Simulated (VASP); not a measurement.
Computed with PBEsol GGA, VASP's PBE PAW potentials (set 64) (plane waves; VASP).

A VASP calculation is set up with these files.

**INCAR**
```
SYSTEM  =  Tb
PREC  =  Accurate; ENCUT  =  480; LREAL  =  F
LASPH  =  T
EDIFF  =  1E-7; NELM  =  100; ALGO  =  Normal
LMAXMIX  =  6
ISMEAR  =  1; SIGMA  =  0.1
GGA  =  PS
IBRION  =  2; NSW  =  40; ISIF  =  3
EDIFFG  =  -0.01; PSTRESS  =  150
LWAVE  =  F; LCHARG  =  F
```

**KPOINTS**
```
kpoints
0
gamma
  12 12 6
```

File POSCAR:
```
Tb
1
    1.7800237004    -3.0830910493     0.0000000000
    1.7800237004     3.0830910493     0.0000000000
    0.0000000000     0.0000000000     5.5651245623
Tb
2
Direct
  0.3333330000   0.6666670000   0.2500000000
  0.6666670000   0.3333330000   0.7500000000
```

POTCAR, in this order: Tb_3 (PBE.64 set). Program: vasp_std.

The 4f electrons are frozen in the core of the lanthanide potential, so 4f levels and their magnetism are missing. Energy and stress use the plane-wave basis of the starting cell.

**Question.** Predict the energy per atom (σ→0), volume per atom, band gap (on the k-mesh).

**Answer.** 
```json
{
 "energy per atom (σ→0)": "-4723 meV/atom",
 "band gap (on the k-mesh)": "none (metal, semimetal or under 0.01 eV)",
 "volume_per_atom": "23.75 Å^3/atom"
}
```

OSZICAR:
```
...
DAV:   2    -0.944758417600E+01    0.27035E-02   -0.61277E-03  2026   0.714E-01    0.182E-01
DAV:   3    -0.944635957882E+01    0.12246E-02   -0.29758E-03  2026   0.469E-01    0.603E-02
DAV:   4    -0.944637149149E+01   -0.11913E-04   -0.16095E-04  2406   0.111E-01    0.472E-02
DAV:   5    -0.944637706919E+01   -0.55777E-05   -0.17224E-05  2057   0.296E-02    0.546E-03
DAV:   6    -0.944637674145E+01    0.32774E-06   -0.24611E-06  2194   0.135E-02    0.369E-03
DAV:   7    -0.944637651622E+01    0.22523E-06   -0.13320E-07  1133   0.343E-03    0.414E-04
DAV:   8    -0.944637654207E+01   -0.25847E-07   -0.15435E-08   988   0.129E-03
  12 F= -.49987364E+01 E0= -.49974773E+01  d E =-.556896E-03
```

The material is the metal Tb in the hcp structure. This run relaxes it under an external pressure of 15 GPa, where real Tb has already left hcp for other close-packed stackings. F and E0 in the last line of OSZICAR are per cell of two atoms and include the pressure–volume term; the energy per atom in the answer leaves that term out. Symmetry was kept, so distortions that lower it aren't found.
